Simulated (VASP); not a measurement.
# SnS (space group Fm-3m): computed properties

Computed with SCAN meta-GGA, VASP's PBE PAW potentials (set 64) (plane waves; VASP).

For SnS, the space group is Fm-3m (225). The cell is a = b = c = 5.807 Å, α = β = γ = 90.00°. The volume per atom comes out as 24.47 Å^3/atom, the band gap (over mesh and band path) is 0.08 eV and the smallest direct gap (over mesh and band path) is 0.08 eV. The band-edge character is direct, L-W at 0.11 to L-W at 0.11 and the density is 5.11 g/cm³.

```
SnS
1.0
    0.00000     2.90334     2.90334
    2.90334     0.00000     2.90334
    2.90334     2.90334     0.00000
S Sn
1 1
Cartesian
  0.00000   2.90334   2.90334
  2.90334   2.90334   2.90334
```

Unless said otherwise, spin-orbit coupling is left out, though it shifts the bands of the heavy elements here.

The structure comes from a measured SnS entry (Fm-3m) of the Crystallography Open Database, whose conditions weren't checked. It was relaxed first. Symmetry was kept, so distortions that lower it aren't found.
